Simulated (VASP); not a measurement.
Method: PBE GGA, VASP's PBE PAW potentials (set 64) (plane waves; VASP).

A VASP calculation is set up with these files.

KPOINTS:
```
Automatic mesh
0
Gamma
1 1 1
0 0 0
```

POSCAR:
```
Ga31P31
1
   11.0671092084     0.0000000000     0.0000000000
    0.0000000000    11.0671092084     0.0000000000
   -0.0000000000    -0.0000000000    11.0671092084
Ga P
31 31
Direct
  0.5000000000   0.0000000000   0.0000000000
  0.7500000000   0.2500000000   0.0000000000
  0.7500000000   0.0000000000   0.2500000000
  0.0000000000   0.0000000000   0.0000000000
  0.2500000000   0.2500000000   0.0000000000
  0.5000000000   0.5000000000   0.0000000000
  0.7500000000   0.7500000000   0.0000000000
  0.2500000000   0.0000000000   0.2500000000
  0.5000000000   0.2500000000   0.2500000000
  0.7500000000   0.5000000000   0.2500000000
  0.5000000000   0.0000000000   0.5000000000
  0.7500000000   0.2500000000   0.5000000000
  0.7500000000   0.0000000000   0.7500000000
  0.0000000000   0.5000000000   0.0000000000
  0.2500000000   0.7500000000   0.0000000000
  0.0000000000   0.2500000000   0.2500000000
  0.2500000000   0.5000000000   0.2500000000
  0.5000000000   0.7500000000   0.2500000000
  0.0000000000   0.0000000000   0.5000000000
  0.2500000000   0.2500000000   0.5000000000
  0.7500000000   0.7500000000   0.5000000000
  0.2500000000   0.0000000000   0.7500000000
  0.5000000000   0.2500000000   0.7500000000
  0.7500000000   0.5000000000   0.7500000000
  0.0000000000   0.7500000000   0.2500000000
  0.0000000000   0.5000000000   0.5000000000
  0.2500000000   0.7500000000   0.5000000000
  0.0000000000   0.2500000000   0.7500000000
  0.2500000000   0.5000000000   0.7500000000
  0.5000000000   0.7500000000   0.7500000000
  0.0000000000   0.7500000000   0.7500000000
  0.6250000000   0.1250000000   0.1250000000
  0.8750000000   0.3750000000   0.1250000000
  0.8750000000   0.1250000000   0.3750000000
  0.1250000000   0.1250000000   0.1250000000
  0.3750000000   0.3750000000   0.1250000000
  0.6250000000   0.6250000000   0.1250000000
  0.8750000000   0.8750000000   0.1250000000
  0.3750000000   0.1250000000   0.3750000000
  0.8750000000   0.6250000000   0.3750000000
  0.6250000000   0.1250000000   0.6250000000
  0.8750000000   0.3750000000   0.6250000000
  0.8750000000   0.1250000000   0.8750000000
  0.1250000000   0.6250000000   0.1250000000
  0.3750000000   0.8750000000   0.1250000000
  0.1250000000   0.3750000000   0.3750000000
  0.3741960000   0.6265190000   0.3707680000
  0.6250000000   0.8750000000   0.3750000000
  0.1250000000   0.1250000000   0.6250000000
  0.3737260000   0.3763230000   0.6225320000
  0.6236470000   0.6268760000   0.6282370000
  0.8750000000   0.8750000000   0.6250000000
  0.3750000000   0.1250000000   0.8750000000
  0.6250000000   0.3750000000   0.8750000000
  0.8750000000   0.6250000000   0.8750000000
  0.1250000000   0.8750000000   0.3750000000
  0.1250000000   0.6250000000   0.6250000000
  0.3750000000   0.8750000000   0.6250000000
  0.1250000000   0.3750000000   0.8750000000
  0.3750000000   0.6250000000   0.8750000000
  0.6250000000   0.8750000000   0.8750000000
  0.1250000000   0.8750000000   0.8750000000
```

INCAR:
```
NUPDOWN=3
LORBIT=10
ENCUT=400
LWAVE=T
LCHARG=F
MAGMOM=62*0.0484
NELM=100
NSW=60   # most ionic steps
SIGMA=0.05
ISMEAR=0   # Gaussian
IBRION=2
ISYM=0
LASPH=T   # aspherical one-centre terms
NELMIN=4
LREAL=Auto   # projection in real space or not
SYSTEM=Ga31P31
EDIFF=1E-5
NELECT=247.0
GGA=PE   # PBE
EDIFFG=-0.03   # ionic stop
ALGO=Fast
LMAXMIX=4
PREC=Normal
ISIF=2   # forces and stress, cell fixed
ISPIN=2   # spin-polarised
```

POTCAR, in this order: Ga P (PBE.64 set). Program: vasp_gam.

Output

**OSZICAR**
```
...
RMM:   7    -0.276587332382E+03    0.85034E-05   -0.43060E-05   480   0.147E-02
  10 F= -.27658733E+03 E0= -.27658733E+03  d E =-.111307E-01  mag=     3.0000
       N       E                     dE             d eps       ncg     rms          rms(c)
DAV:   1    -0.276586611244E+03    0.72964E-03   -0.53404E-01   696   0.123E+00    0.334E-01
RMM:   2    -0.276589521026E+03   -0.29098E-02   -0.31098E-02   628   0.370E-01    0.941E-02
RMM:   3    -0.276590143013E+03   -0.62199E-03   -0.60570E-03   653   0.168E-01    0.975E-02
RMM:   4    -0.276590213735E+03   -0.70722E-04   -0.10784E-03   681   0.727E-02    0.905E-02
RMM:   5    -0.276590163722E+03    0.50013E-04   -0.19332E-04   627   0.323E-02    0.599E-02
RMM:   6    -0.276590160488E+03    0.32340E-05   -0.25833E-04   624   0.254E-02    0.172E-02
RMM:   7    -0.276590156784E+03    0.37037E-05   -0.28328E-05   427   0.120E-02
  11 F= -.27659016E+03 E0= -.27659016E+03  d E =-.139551E-01  mag=     3.0000
       N       E                     dE             d eps       ncg     rms          rms(c)
DAV:   1    -0.276594806659E+03   -0.46462E-02   -0.50032E-01   660   0.127E+00    0.361E-01
RMM:   2    -0.276597583980E+03   -0.27773E-02   -0.31531E-02   628   0.385E-01    0.103E-01
RMM:   3    -0.276598116040E+03   -0.53206E-03   -0.57557E-03   645   0.173E-01    0.903E-02
RMM:   4    -0.276598161434E+03   -0.45394E-04   -0.10062E-03   671   0.746E-02    0.786E-02
RMM:   5    -0.276598124367E+03    0.37067E-04   -0.23700E-04   630   0.353E-02    0.359E-02
RMM:   6    -0.276598135080E+03   -0.10714E-04   -0.13880E-04   621   0.219E-02    0.151E-02
RMM:   7    -0.276598130796E+03    0.42842E-05   -0.20873E-05   399   0.101E-02
  12 F= -.27659813E+03 E0= -.27659813E+03  d E =-.797401E-02  mag=     3.0000
       N       E                     dE             d eps       ncg     rms          rms(c)
DAV:   1    -0.276598451535E+03   -0.31645E-03   -0.10444E-01   680   0.578E-01    0.165E-01
RMM:   2    -0.276599040175E+03   -0.58864E-03   -0.66423E-03   628   0.177E-01    0.467E-02
RMM:   3    -0.276599148326E+03   -0.10815E-03   -0.11905E-03   643   0.790E-02    0.415E-02
RMM:   4    -0.276599157412E+03   -0.90856E-05   -0.21241E-04   673   0.343E-02    0.363E-02
RMM:   5    -0.276599149078E+03    0.83339E-05   -0.49641E-05   542   0.162E-02
  13 F= -.27659915E+03 E0= -.27659915E+03  d E =-.899229E-02  mag=     3.0000
       N       E                     dE             d eps       ncg     rms          rms(c)
DAV:   1    -0.276603469693E+03   -0.43123E-02   -0.28841E-01   628   0.978E-01    0.260E-01
RMM:   2    -0.276604884030E+03   -0.14143E-02   -0.17204E-02   628   0.281E-01    0.812E-02
RMM:   3    -0.276605211496E+03   -0.32747E-03   -0.34868E-03   669   0.128E-01    0.685E-02
RMM:   4    -0.276605217115E+03   -0.56197E-05   -0.47057E-04   645   0.525E-02    0.495E-02
RMM:   5    -0.276605211274E+03    0.58411E-05   -0.16492E-04   628   0.280E-02    0.199E-02
RMM:   6    -0.276605215533E+03   -0.42584E-05   -0.44885E-05   505   0.146E-02
  14 F= -.27660522E+03 E0= -.27660522E+03  d E =-.606645E-02  mag=     3.0000
       N       E                     dE             d eps       ncg     rms          rms(c)
DAV:   1    -0.276605881147E+03   -0.66987E-03   -0.16720E-01   680   0.745E-01    0.199E-01
RMM:   2    -0.276606723238E+03   -0.84209E-03   -0.10219E-02   628   0.215E-01    0.620E-02
RMM:   3    -0.276606921641E+03   -0.19840E-03   -0.20669E-03   671   0.984E-02    0.538E-02
RMM:   4    -0.276606922334E+03   -0.69312E-06   -0.26922E-04   641   0.399E-02    0.374E-02
RMM:   5    -0.276606920096E+03    0.22381E-05   -0.97896E-05   622   0.214E-02
  15 F= -.27660692E+03 E0= -.27660692E+03  d E =-.777102E-02  mag=     3.0000
       N       E                     dE             d eps       ncg     rms          rms(c)
DAV:   1    -0.276609949895E+03   -0.30276E-02   -0.37121E-01   648   0.111E+00    0.311E-01
RMM:   2    -0.276611935154E+03   -0.19853E-02   -0.22938E-02   628   0.325E-01    0.911E-02
RMM:   3    -0.276612390982E+03   -0.45583E-03   -0.45605E-03   672   0.146E-01    0.744E-02
RMM:   4    -0.276612399766E+03   -0.87845E-05   -0.56468E-04   643   0.586E-02    0.529E-02
RMM:   5    -0.276612395960E+03    0.38064E-05   -0.23716E-04   628   0.324E-02    0.169E-02
RMM:   6    -0.276612399168E+03   -0.32081E-05   -0.49098E-05   524   0.163E-02
  16 F= -.27661240E+03 E0= -.27661240E+03  d E =-.547907E-02  mag=     3.0000
       N       E                     dE             d eps       ncg     rms          rms(c)
DAV:   1    -0.276612198859E+03    0.19710E-03   -0.73819E-02   696   0.493E-01    0.140E-01
RMM:   2    -0.276612605995E+03   -0.40714E-03   -0.47176E-03   628   0.147E-01    0.414E-02
RMM:   3    -0.276612699978E+03   -0.93983E-04   -0.93961E-04   671   0.663E-02    0.347E-02
RMM:   4    -0.276612700872E+03   -0.89397E-06   -0.11533E-04   627   0.266E-02    0.238E-02
RMM:   5    -0.276612700323E+03    0.54861E-06   -0.49152E-05   529   0.147E-02
  17 F= -.27661270E+03 E0= -.27661270E+03  d E =-.578023E-02  mag=     3.0000
       N       E                     dE             d eps       ncg     rms          rms(c)
DAV:   1    -0.276613144130E+03   -0.44326E-03   -0.43793E-01   628   0.121E+00    0.303E-01
RMM:   2    -0.276615119943E+03   -0.19758E-02   -0.24822E-02   628   0.341E-01    0.914E-02
RMM:   3    -0.276615597172E+03   -0.47723E-03   -0.50721E-03   664   0.156E-01    0.863E-02
RMM:   4    -0.276615601770E+03   -0.45981E-05   -0.65535E-04   639   0.638E-02    0.592E-02
RMM:   5    -0.276615601758E+03    0.11689E-07   -0.26784E-04   628   0.347E-02    0.213E-02
RMM:   6    -0.276615607012E+03   -0.52539E-05   -0.60499E-05   545   0.171E-02
  18 F= -.27661561E+03 E0= -.27661561E+03  d E =-.290669E-02  mag=     3.0000
       N       E                     dE             d eps       ncg     rms          rms(c)
DAV:   1    -0.276615610752E+03   -0.89936E-05   -0.11143E-03   744   0.608E-02    0.152E-02
RMM:   2    -0.276615613814E+03   -0.30619E-05   -0.43014E-05   496   0.149E-02    0.521E-03
RMM:   3    -0.276615614336E+03   -0.52264E-06   -0.69640E-06   364   0.627E-03    0.288E-03
RMM:   4    -0.276615614478E+03   -0.14183E-06   -0.12392E-06   330   0.269E-03
  19 F= -.27661561E+03 E0= -.27661561E+03  d E =-.291415E-02  mag=     3.0000
       N       E                     dE             d eps       ncg     rms          rms(c)
DAV:   1    -0.276616010100E+03   -0.39576E-03   -0.11932E-01   628   0.622E-01    0.200E-01
RMM:   2    -0.276616753700E+03   -0.74360E-03   -0.85415E-03   628   0.201E-01    0.504E-02
RMM:   3    -0.276616893953E+03   -0.14025E-03   -0.15202E-03   648   0.880E-02    0.413E-02
RMM:   4    -0.276616901514E+03   -0.75607E-05   -0.24947E-04   671   0.379E-02    0.354E-02
RMM:   5    -0.276616892407E+03    0.91067E-05   -0.56996E-05   586   0.173E-02
  20 F= -.27661689E+03 E0= -.27661689E+03  d E =-.127793E-02  mag=     3.0000
       N       E                     dE             d eps       ncg     rms          rms(c)
DAV:   1    -0.276616924243E+03   -0.22729E-04   -0.32941E-03   680   0.103E-01    0.311E-02
RMM:   2    -0.276616943526E+03   -0.19283E-04   -0.22417E-04   628   0.329E-02    0.745E-03
RMM:   3    -0.276616945100E+03   -0.15735E-05   -0.30598E-05   414   0.131E-02    0.662E-03
RMM:   4    -0.276616944979E+03    0.12087E-06   -0.44533E-06   351   0.511E-03
  21 F= -.27661694E+03 E0= -.27661694E+03  d E =-.133050E-02  mag=     3.0000
       N       E                     dE             d eps       ncg     rms          rms(c)
DAV:   1    -0.276617458522E+03   -0.51342E-03   -0.42376E-02   628   0.366E-01    0.995E-02
RMM:   2    -0.276617678680E+03   -0.22016E-03   -0.25078E-03   628   0.109E-01    0.294E-02
RMM:   3    -0.276617733168E+03   -0.54487E-04   -0.53461E-04   672   0.489E-02    0.288E-02
RMM:   4    -0.276617735055E+03   -0.18875E-05   -0.70150E-05   564   0.200E-02
  22 F= -.27661774E+03 E0= -.27661773E+03  d E =-.790076E-03  mag=     3.0000
```

### OUTCAR
```
------------------------ aborting loop because EDIFF is reached ----------------------------------------
  FORCE on cell =-STRESS in cart. coord.  units (eV):
  Direction    XX          YY          ZZ          XY          YZ          ZX
  --------------------------------------------------------------------------------------
  Total      -12.1645348    -12.1550592    -12.1341012     -1.4475857      1.4564304     -1.5048768
  in kB      -14.3781662    -14.3669663    -14.3421945     -1.7110089      1.7214631     -1.7787255
  external PRESSURE =     -14.3624423 kB  Pullay stress =       0.0000000 kB
  volume of cell :     1355.51
      direct lattice vectors                 reciprocal lattice vectors
    11.067109208  0.000000000  0.000000000     0.090357832  0.000000000  0.000000000
     0.000000000 11.067109208  0.000000000     0.000000000  0.090357832  0.000000000
     0.000000000  0.000000000 11.067109208     0.000000000  0.000000000  0.090357832
  FREE ENERGIE OF THE ION-ELECTRON SYSTEM (eV)
  ---------------------------------------------------
  free  energy   TOTEN  =      -276.6177350553 eV

  energy  without entropy=     -276.6177328323  energy(sigma->0) =     -276.61773394

 total charge

# of ion       s       p       d       tot
------------------------------------------
    1        1.062   1.192   0.148   2.402
    2        1.050   1.222   0.155   2.426
    3        1.050   1.222   0.155   2.427
    4        1.051   1.208   0.151   2.409
    5        1.058   1.187   0.148   2.393
    6        1.050   1.221   0.153   2.424
    7        1.058   1.187   0.148   2.393
    8        1.058   1.187   0.148   2.393
    9        1.090   1.003   0.110   2.203
   10        1.090   1.004   0.110   2.204
   11        1.050   1.222   0.153   2.425
   12        1.090   1.003   0.110   2.203
   13        1.058   1.187   0.147   2.392
   14        1.062   1.192   0.148   2.402
   15        1.050   1.212   0.152   2.414
   16        1.050   1.222   0.155   2.427
   17        1.053   1.200   0.150   2.403
   18        1.053   1.200   0.150   2.403
   19        1.062   1.191   0.148   2.401
   20        1.053   1.200   0.150   2.403
   21        1.053   1.200   0.150   2.403
   22        1.050   1.212   0.152   2.414
   23        1.053   1.200   0.150   2.403
   24        1.053   1.200   0.150   2.403
   25        1.058   1.188   0.148   2.393
   26        1.050   1.222   0.153   2.425
   27        1.056   1.211   0.151   2.417
   28        1.058   1.186   0.147   2.392
   29        1.056   1.211   0.151   2.418
   30        1.056   1.211   0.151   2.418
   31        1.050   1.212   0.152   2.414
   32        1.021   1.504   0.000   2.525
   33        1.021   1.504   0.000   2.525
   34        1.021   1.504   0.000   2.525
   35        1.018   1.510   0.000   2.527
   36        1.022   1.490   0.000   2.513
   37        1.022   1.490   0.000   2.513
   38        1.018   1.510   0.000   2.527
   39        1.022   1.490   0.000   2.513
   40        1.022   1.491   0.000   2.513
   41        1.022   1.490   0.000   2.512
   42        1.022   1.490   0.000   2.512
   43        1.018   1.510   0.000   2.527
   44        1.022   1.497   0.000   2.519
   45        1.022   1.497   0.000   2.519
   46        1.015   1.511   0.000   2.526
   47        1.053   1.423   0.000   2.476
   48        1.015   1.511   0.000   2.526
   49        1.022   1.497   0.000   2.519
   50        1.053   1.423   0.000   2.476
   51        1.053   1.423   0.000   2.476
   52        1.022   1.497   0.000   2.519
   53        1.022   1.497   0.000   2.519
   54        1.015   1.511   0.000   2.526
   55        1.022   1.497   0.000   2.519
   56        1.032   1.483   0.000   2.515
   57        1.016   1.511   0.000   2.527
   58        1.016   1.511   0.000   2.527
   59        1.032   1.483   0.000   2.515
   60        1.016   1.511   0.000   2.527
   61        1.032   1.483   0.000   2.515
   62        1.017   1.508   0.000   2.525
--------------------------------------------------
tot         64.534  82.971   4.543 152.047

 magnetization (x)

# of ion       s       p       d       tot
------------------------------------------
    1       -0.003   0.011   0.006   0.015
    2       -0.001   0.005   0.004   0.007
    3       -0.001   0.005   0.004   0.007
    4       -0.001   0.003   0.004   0.006
    5       -0.001   0.002   0.004   0.005
    6       -0.001   0.002   0.003   0.004
    7       -0.001   0.002   0.004   0.005
    8       -0.001   0.002   0.004   0.005
    9        0.005   0.011   0.001   0.018
   10        0.005   0.011   0.001   0.018
   11       -0.001   0.002   0.003   0.004
   12        0.005   0.011   0.001   0.018
   13       -0.001   0.002   0.004   0.005
   14       -0.003   0.011   0.006   0.015
   15       -0.002   0.001   0.004   0.003
   16       -0.001   0.005   0.004   0.007
   17       -0.003   0.015   0.009   0.021
   18       -0.003   0.015   0.009   0.021
   19       -0.003   0.011   0.006   0.015
...
```
(Selected blocks of OUTCAR.)

CONTCAR:
```
Ga31P31
   1.00000000000000
    11.0671092083999998    0.0000000000000000    0.0000000000000000
     0.0000000000000000   11.0671092083999998    0.0000000000000000
     0.0000000000000000    0.0000000000000000   11.0671092083999998
  Ga              P
    31    31
Direct
     0.4990125906169298    0.0016485332743394    0.0015019488455539
     0.7505506314220963    0.2495268749721778    0.9978736100117340
     0.7506915236791851    0.9979015332393125    0.2491149660438623
     0.0004318900015786    0.9995895070458799    0.9993491879038648
     0.2516610873899923    0.2515196332340371    0.0014213336338792
     0.4988233567454249    0.5010526753751483    0.0005117771462737
     0.7484357795018548    0.7482782008956538    0.0014109229753205
     0.2516179174975895    0.0015348714355780    0.2514673638991022
     0.5117273925806763    0.2545738719554351    0.2545504602252937
     0.7453360001784567    0.4885100443092406    0.2545523401536944
     0.4989835666872112    0.0004042727244428    0.5009135124776914
     0.7454292178791720    0.2545618841281965    0.4882086208675683
     0.7485614877800733    0.0014198700939003    0.7482631409332976
     0.9982835302764924    0.5010596296965063    0.0014982682955423
     0.2496173527759794    0.7504679718553029    0.0017654566431664
     0.0020789824543716    0.2494781076154215    0.2491664171714477
     0.2534873454548726    0.5014727040782722    0.2549291127871820
     0.4984739510996259    0.7465600737368968    0.2549573932725501
     0.9983595281325949    0.0017716786246372    0.5005694068489549
     0.2535242962301286    0.2549428320591990    0.5012889235634010
     0.7450258745428926    0.7464717710132873    0.5013125453223932
     0.2497323108248830    0.0019968944951278    0.7501701775341346
     0.4987023195080414    0.2549225899138192    0.7464368972814776
     0.7450514287751201    0.5013555403256824    0.7464505914996415
     0.9985892848166394    0.7483244037171974    0.2513728792015252
     0.9994576501199532    0.5010074670519655    0.5008931634611469
     0.2513286691832678    0.7486466085066515    0.4994544023932193
     0.9985979255915511    0.2514786991342578    0.7482702091294897
     0.2513160238376054    0.4996341119368011    0.7487269924033197
     0.5004367471235776    0.7487013590324394    0.7486120744849527
     0.9980398734575077    0.7503603629909693    0.7499704762828302
     0.6279219833371567    0.1250617025061870    0.1248984115361167
     0.8749045434962832    0.3722383569276704    0.1249446441315850
     0.8749584185892912    0.1251277541044612    0.3717547528958577
     0.1270085371945144    0.1241869464246898    0.1240853978610897
     0.3799468614097238    0.3749079279318112    0.1292402354662567
     0.6250011692058757    0.6200545990564691    0.1291813390229485
     0.8758428138986818    0.8729176944373933    0.1240244054075934
     0.3800357476858094    0.1291793290002965    0.3748923963662110
     0.8707984278530904    0.6200521442068211    0.3748428832676076
     0.6251180451322963    0.1291740745891286    0.6198355657297500
     0.8708280691355909    0.3749029431071993    0.6198870751329500
     0.8757366268818569    0.1242521700087489    0.8729067683732934
     0.1257016723688201    0.6244321918339936    0.1267528040949833
     0.3756038380077489    0.8743534718413588    0.1267971272422291
     0.1256464626741914    0.3749589012673084    0.3748524672565208
     0.3784958386516299    0.6215410014024568    0.3817116056325105
     0.6251272776679465    0.8743949291982450    0.3748036421154799
     0.1257124088285585    0.1268713308486492    0.6241989061368486
     0.3783019830840672    0.3816152793749201    0.6217208602766373
     0.6183200618413246    0.6216522181389835    0.6215859678110478
     0.8731650609723850    0.8743582102142310    0.6241301514388943
     0.3756276672344656    0.1269482637735352    0.8742181311149809
     0.6249975838299001    0.3750595733877656    0.8742936583549219
     0.8730973319372950    0.6244594609542921    0.8741302399793972
     0.1244523961837320    0.8755428799623879    0.3753371419997633
     0.1245384737109776    0.6254647166545315    0.6253633870710625
     0.3745152071793006    0.8754049906384038    0.6253867644337636
     0.1244471869845919    0.3755622474195302    0.8756065332269067
     0.3744431317595328    0.6256133975422664    0.8754627669076166
     0.6244906294202124    0.8756388926782800    0.8755165886473952
     0.1254180076777986    0.8746158221002123    0.8741898083742674
```

File OUTCAR:
```
 val. band max:        2.6596347895   @ k =   0.0000   0.0000   0.0000

 cond. band min:       2.7474371565   @ k =   0.0000   0.0000   0.0000


 Fermi energy:         2.8911994174

 spin component 1

 k-point     1 :       0.0000    0.0000    0.0000
  band No.  band energies     occupation
      1      -9.3612      1.00000
      2      -8.4876      1.00000
      3      -8.4873      1.00000
      4      -8.4671      1.00000
      5      -8.4670      1.00000
      6      -8.4418      1.00000
      7      -8.3250      1.00000
      8      -7.7735      1.00000
      9      -7.7726      1.00000
     10      -7.7624      1.00000
     11      -7.7542      1.00000
     12      -7.7540      1.00000
     13      -7.7473      1.00000
     14      -7.7470      1.00000
     15      -7.7404      1.00000
     16      -7.7371      1.00000
     17      -7.7358      1.00000
     18      -7.6910      1.00000
     19      -7.6687      1.00000
     20      -7.5680      1.00000
     21      -7.5677      1.00000
     22      -7.4268      1.00000
     23      -6.9748      1.00000
     24      -6.8247      1.00000
     25      -6.8243      1.00000
     26      -6.7965      1.00000
     27      -6.7614      1.00000
     28      -6.7396      1.00000
     29      -6.7387      1.00000
     30      -6.6505      1.00000
     31      -6.6499      1.00000
     32      -3.7717      1.00000
     33      -3.7645      1.00000
     34      -3.7645      1.00000
     35      -3.6803      1.00000
     36      -3.5936      1.00000
     37      -3.5913      1.00000
     38      -3.5908      1.00000
     39      -3.5742      1.00000
     40      -3.5734      1.00000
     41      -3.5643      1.00000
     42      -3.4674      1.00000
     43      -3.4666      1.00000
     44      -3.3131      1.00000
     45      -2.8465      1.00000
     46      -2.5657      1.00000
     47      -2.5497      1.00000
     48      -2.5493      1.00000
     49      -2.5340      1.00000
...
```

The cell is charged, with a uniform compensating background. The supercell is sampled at Γ alone, which is coarse: total energies, pressure and levels can be off, energies of defects by several tenths of an eV.

The cell is a supercell with a defect, built from GaP (zinc blende): vac_Ga-vac_P, charge +1.
